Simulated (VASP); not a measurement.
Level of theory: PBE GGA, VASP's PBE PAW potentials (set 64) (plane waves; VASP 6.6.1).

A VASP calculation is set up with these files.

### POSCAR
```
SrO
3.6803430
  0.0000000000   0.7071067288   0.7071067288
  0.6788224596   0.0000000000   0.7071067288
  0.6788224596   0.7071067288   0.0000000000
Sr O
1 1
Cartesian
  0.0000000000   0.0000000000   0.0000000000
  0.6788224596   0.7071067288   0.7071067288
```

### KPOINTS
```
Automatic mesh
0
Gamma
  8 8 8
```

**INCAR**
```
SYSTEM = SrO
PREC = Accurate
ENCUT = 600
EDIFF = 1E-7
NELM = 100
ALGO = Normal
LREAL = .FALSE.
LASPH = .TRUE.
ISMEAR = 0
SIGMA = 0.05
GGA = PE
LMAXMIX = 4
LWAVE = .FALSE.
LCHARG = .FALSE.
ISIF = 2
```

POTCAR, in this order: Sr_sv O (PBE.64 set). Program: vasp_std.

### Question
What does the run give for the energy per atom (σ→0), pressure?

### Answer

```
Quantity                        Value
---------------------  --------------
energy per atom (σ→0)  -6011 meV/atom
pressure                    41.0 kbar
```

File OSZICAR:
```
...
DAV:   9    -0.120208255277E+02   -0.75501E-03   -0.13231E-02  2032   0.971E-01    0.215E-01
DAV:  10    -0.120215046847E+02   -0.67916E-03   -0.10607E-03  1504   0.337E-01    0.496E-02
DAV:  11    -0.120216154421E+02   -0.11076E-03   -0.17640E-04  1692   0.118E-01    0.425E-02
DAV:  12    -0.120216318538E+02   -0.16412E-04   -0.24272E-05  1532   0.490E-02    0.245E-02
DAV:  13    -0.120216306977E+02    0.11561E-05   -0.32360E-06  1780   0.212E-02    0.285E-03
DAV:  14    -0.120216305644E+02    0.13323E-06   -0.35907E-07  1660   0.574E-03    0.171E-03
DAV:  15    -0.120216305099E+02    0.54493E-07   -0.30412E-08  1100   0.164E-03
   1 F= -.12021631E+02 E0= -.12021631E+02  d E =-.701441E-24
```

The compound is SrO in the rock salt structure. This cell was strained or had an atom moved on purpose.
